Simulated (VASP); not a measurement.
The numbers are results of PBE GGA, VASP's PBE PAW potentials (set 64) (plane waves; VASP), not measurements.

A VASP calculation is set up with these files.

**INCAR**
```
LREAL=.FALSE.   # projection in real space or not
EDIFF=1E-6
LCHARG=.FALSE.
PREC=Accurate
EDIFFG=-0.02   # ionic stop
ALGO=Normal   # blocked Davidson
ISIF=3
NELM=100
ISMEAR=1   # Methfessel-Paxton
SIGMA=0.1
ENCUT=480   # plane-wave cut-off (eV)
GGA=PE
LMAXMIX=4
IBRION=2   # conjugate gradients
NSW=60   # most ionic steps
LASPH=.TRUE.   # aspherical one-centre terms
SYSTEM=Ga
LWAVE=.FALSE.
```

**KPOINTS**
```
Automatic
0
gamma
 7 7 6
```

**POSCAR**
```
Ga
1
    2.3122899607    -3.8748768795    -0.0000000000
    2.3122899607     3.8748768795     0.0000000000
    0.0000000000     0.0000000000     4.5828087027
Ga
4
Direct
  0.1556219294   0.8443780706   0.9192570417
  0.3443780706   0.6556219294   0.4192570417
  0.6556219294   0.3443780706   0.5807429583
  0.8443780706   0.1556219294   0.0807429583
```

POTCAR, in this order: Ga (PBE.64 set). Program: vasp_std.

Output

File OSZICAR:
```
       N       E                     dE             d eps       ncg     rms          rms(c)
DAV:   1     0.255878836711E+02    0.25588E+02   -0.40781E+03  1280   0.882E+02
DAV:   2    -0.102376433428E+02   -0.35826E+02   -0.34483E+02  1626   0.108E+02
DAV:   3    -0.117124155274E+02   -0.14748E+01   -0.14557E+01  1722   0.245E+01
DAV:   4    -0.117248856668E+02   -0.12470E-01   -0.12313E-01  1620   0.189E+00
DAV:   5    -0.117249703315E+02   -0.84665E-04   -0.84569E-04  1572   0.122E-01    0.451E+00
DAV:   6    -0.116649974455E+02    0.59973E-01   -0.10411E-02  1466   0.114E+00    0.264E+00
DAV:   7    -0.116274978953E+02    0.37500E-01   -0.26331E-02  1362   0.173E+00    0.227E-01
DAV:   8    -0.116277368047E+02   -0.23891E-03   -0.76160E-04  1568   0.202E-01    0.310E-02
DAV:   9    -0.116277595987E+02   -0.22794E-04   -0.43415E-05  1570   0.544E-02    0.842E-03
DAV:  10    -0.116277608145E+02   -0.12158E-05   -0.68283E-06  1498   0.176E-02    0.226E-03
DAV:  11    -0.116277610711E+02   -0.25657E-06   -0.68034E-07   792   0.584E-03
   1 F= -.11627761E+02 E0= -.11627459E+02  d E =-.116278E+02
       N       E                     dE             d eps       ncg     rms          rms(c)
DAV:   1    -0.116316277171E+02   -0.38669E-02   -0.62072E-02  1494   0.137E+00    0.143E-01
DAV:   2    -0.116314759520E+02    0.15177E-03   -0.30033E-03  1418   0.364E-01    0.735E-02
DAV:   3    -0.116312840454E+02    0.19191E-03   -0.46327E-04  1584   0.127E-01    0.137E-02
DAV:   4    -0.116312869501E+02   -0.29046E-05   -0.47042E-05  1414   0.446E-02    0.701E-03
DAV:   5    -0.116312864685E+02    0.48159E-06   -0.31729E-06  1320   0.115E-02
   2 F= -.11631286E+02 E0= -.11631105E+02  d E =-.352540E-02
       N       E                     dE             d eps       ncg     rms          rms(c)
DAV:   1    -0.116324898078E+02   -0.12029E-02   -0.36916E-02  1496   0.105E+00    0.108E-01
DAV:   2    -0.116324023628E+02    0.87445E-04   -0.17788E-03  1426   0.279E-01    0.550E-02
DAV:   3    -0.116322915519E+02    0.11081E-03   -0.27234E-04  1558   0.971E-02    0.104E-02
DAV:   4    -0.116322933768E+02   -0.18249E-05   -0.28300E-05  1416   0.343E-02    0.530E-03
DAV:   5    -0.116322931295E+02    0.24730E-06   -0.17252E-06   858   0.859E-03
   3 F= -.11632293E+02 E0= -.11632051E+02  d E =-.453206E-02
       N       E                     dE             d eps       ncg     rms          rms(c)
DAV:   1    -0.116352810831E+02   -0.29877E-02   -0.59697E-02  1550   0.122E+00    0.101E-01
DAV:   2    -0.116352476118E+02    0.33471E-04   -0.11152E-03  1432   0.213E-01    0.608E-02
DAV:   3    -0.116351752376E+02    0.72374E-04   -0.17578E-04  1566   0.830E-02    0.590E-03
DAV:   4    -0.116351754760E+02   -0.23834E-06   -0.84637E-06  1418   0.197E-02
   4 F= -.11635175E+02 E0= -.11635027E+02  d E =-.288235E-02
       N       E                     dE             d eps       ncg     rms          rms(c)
DAV:   1    -0.116364460328E+02   -0.12708E-02   -0.50409E-02  1552   0.114E+00    0.927E-02
DAV:   2    -0.116364210677E+02    0.24965E-04   -0.97327E-04  1416   0.199E-01    0.563E-02
DAV:   3    -0.116363606345E+02    0.60433E-04   -0.15612E-04  1578   0.779E-02    0.547E-03
DAV:   4    -0.116363608304E+02   -0.19583E-06   -0.77458E-06  1410   0.188E-02
   5 F= -.11636361E+02 E0= -.11636291E+02  d E =-.406770E-02
       N       E                     dE             d eps       ncg     rms          rms(c)
DAV:   1    -0.116363725092E+02   -0.11875E-04   -0.73285E-04  1540   0.138E-01    0.110E-02
DAV:   2    -0.116363724713E+02    0.37905E-07   -0.14549E-05  1418   0.245E-02    0.668E-03
DAV:   3    -0.116363718460E+02    0.62532E-06   -0.21796E-06  1052   0.938E-03
   6 F= -.11636372E+02 E0= -.11636316E+02  d E =-.407872E-02
       N       E                     dE             d eps       ncg     rms          rms(c)
DAV:   1    -0.116370289816E+02   -0.65651E-03   -0.20785E-02  1406   0.824E-01    0.819E-02
DAV:   2    -0.116369834332E+02    0.45548E-04   -0.12625E-03  1438   0.236E-01    0.420E-02
DAV:   3    -0.116369112715E+02    0.72162E-04   -0.16381E-04  1546   0.754E-02    0.900E-03
DAV:   4    -0.116369109421E+02    0.32946E-06   -0.21055E-05  1416   0.286E-02    0.418E-03
DAV:   5    -0.116369104321E+02    0.50995E-06   -0.99617E-07   738   0.662E-03
   7 F= -.11636910E+02 E0= -.11636843E+02  d E =-.538586E-03
```

File OUTCAR:
```
------------------------ aborting loop because EDIFF is reached ----------------------------------------
  FORCE on cell =-STRESS in cart. coord.  units (eV):
  Direction    XX          YY          ZZ          XY          YZ          ZX
  --------------------------------------------------------------------------------------
  Total       -0.0353817     -0.0045233     -0.0190208      0.0000000      0.0000000      0.0000000
  in kB       -0.6938141     -0.0886994     -0.3729872      0.0000000      0.0000000      0.0000000
  external PRESSURE =      -0.3851669 kB  Pullay stress =       0.0000000 kB
  volume of cell :       81.70
      direct lattice vectors                 reciprocal lattice vectors
     2.261736469 -3.893643771 -0.000000000     0.221069080 -0.128414418  0.000000000
     2.261736469  3.893643771  0.000000000     0.221069080  0.128414418 -0.000000000
     0.000000000  0.000000000  4.638926724     0.000000000 -0.000000000  0.215567104
 POSITION                                       TOTAL-FORCE (eV/Angst)
 -----------------------------------------------------------------------------------
      2.26174      2.68315      4.26188         0.000000     -0.012561     -0.001040
      2.26174      1.21050      1.94242         0.000000      0.012561     -0.001040
      2.26174     -1.21050      2.69651         0.000000     -0.012561      0.001040
      2.26174     -2.68315      0.37705         0.000000      0.012561      0.001040
 -----------------------------------------------------------------------------------
    total drift:                               -0.000000      0.000000     -0.000000
  FREE ENERGIE OF THE ION-ELECTRON SYSTEM (eV)
  ---------------------------------------------------
  free  energy   TOTEN  =       -11.6369104321 eV

  energy  without entropy=      -11.6367072118  energy(sigma->0) =      -11.63684269

 reached required accuracy - stopping structural energy minimisation
```
(Selected blocks of OUTCAR.)

CONTCAR:
```
Ga
   1.00000000000000
     2.2617364694754616   -3.8936437709508569   -0.0000000000000000
     2.2617364694754616    3.8936437709508569    0.0000000000000000
     0.0000000000000000    0.0000000000000000    4.6389267241260725
  Ga
     4
Direct
     0.1554453018995171    0.8445546981004829    0.9187213591701110
     0.3445546981004829    0.6554453018995171    0.4187213591701109
     0.6554453018995171    0.3445546981004829    0.5812786408298890
     0.8445546981004829    0.1554453018995171    0.0812786408298890
```

**OUTCAR**
```
 val. band max:        2.1129239000   @ k =   0.2857   0.2857   0.0000

 cond. band min:       2.1419242912   @ k =  -0.2857   0.1429   0.1667


 Fermi energy:         2.1132484612

 k-point     1 :       0.0000    0.0000    0.0000
  band No.  band energies     occupation
      1      -8.6592      2.00000
      2      -2.2666      2.00000
      3      -1.6975      2.00000
      4       0.4640      2.00000
      5       0.5373      2.00000
      6       1.3458      2.00000
      7       2.8984     -0.00000
      8       3.0826     -0.00000
      9       3.2672     -0.00000
     10       7.0152      0.00000

 k-point     2 :       0.1429    0.0000    0.0000
  band No.  band energies     occupation
      1      -8.4630      2.00000
      2      -2.3573      2.00000
      3      -1.5822      2.00000
      4      -1.4523      2.00000
      5       0.8379      2.00000
      6       1.7017      2.00000
      7       2.6343     -0.00000
      8       3.7274     -0.00000
      9       5.1301      0.00000
     10       5.8479      0.00000

 k-point     3 :       0.2857    0.0000    0.0000
  band No.  band energies     occupation
      1      -7.8749      2.00000
      2      -3.8616      2.00000
      3      -1.6859      2.00000
      4      -1.3636      2.00000
      5       0.4217      2.00000
      6       0.9103      2.00000
      7       3.8931     -0.00000
      8       4.2372      0.00000
      9       4.6213      0.00000
     10       5.4344      0.00000

 k-point     4 :       0.4286    0.0000    0.0000
  band No.  band energies     occupation
      1      -6.8979      2.00000
      2      -5.5445      2.00000
      3      -1.4643      2.00000
      4      -1.3317      2.00000
      5       0.6039      2.00000
      6       0.7430      2.00000
      7       2.8142     -0.00000
      8       2.9572     -0.00000
      9       5.7912      0.00000
     10       6.0807      0.00000

 k-point     5 :       0.1429    0.1429    0.0000
...
```

The crystal is elemental Ga in the alpha structure, a metal. The "val. band max" and "cond. band min" in the output are only the levels of the k-mesh next to the Fermi energy, not the edges of a gap. This run relaxes it. Symmetry was kept, so distortions that lower it aren't found. The start is the result of an earlier pass.
